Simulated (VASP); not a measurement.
PW, 4 atoms in the cell. The structure is hexagonal, space group P6_3/mmc (No. 194). Conventional cell: a = 3.550 Å, b = 3.550 Å, c = 5.071 Å, α = 90.00°, β = 90.00°, γ = 120.00°. P (site symmetry -3m) has 6 W at 2.41 Å and 2 P at 2.54 Å as nearest neighbours. Around W (site symmetry -6m2) lie 6 P at 2.41 Å. The cell was built by a generator and needn't be a form met in nature.

| Quantity | Value |
| --- | --- |
| Program | VASP 6.6.1 |
| Task | single point |
| Functional | PBE |
| Potentials or basis | VASP PAW PBE potentials, release 64 (P, W_sv) |
| Cutoff | 520 eV |
| k mesh | 6 × 6 × 4 |
| Occupations | gaussian, width 0.1 eV |
| Spin | no spin polarisation |
| Dipole correction | no |
| Further INCAR settings | ALGO = Normal; EDIFF = 1e-06; NBANDS = 27 |

Potentials or basis: VASP PAW PBE potentials, release 64 (P, W_sv).

Run with:

```console
$ cat potpaw_PBE.64/P/POTCAR potpaw_PBE.64/W_sv/POTCAR > POTCAR
$ mpirun -np 1 vasp_std > vasp.out
```

Hardware: 1 thread of Intel(R) Xeon(R) 6975P-C (Granite Rapids), with other jobs on the host.

How long does it take, and how much memory?

Run time: 15 s on 1 thread of Intel(R) Xeon(R) 6975P-C (Granite Rapids), with other jobs on the host, peak memory 0.18 GiB. Counts: scf iterations 12, k points 21.
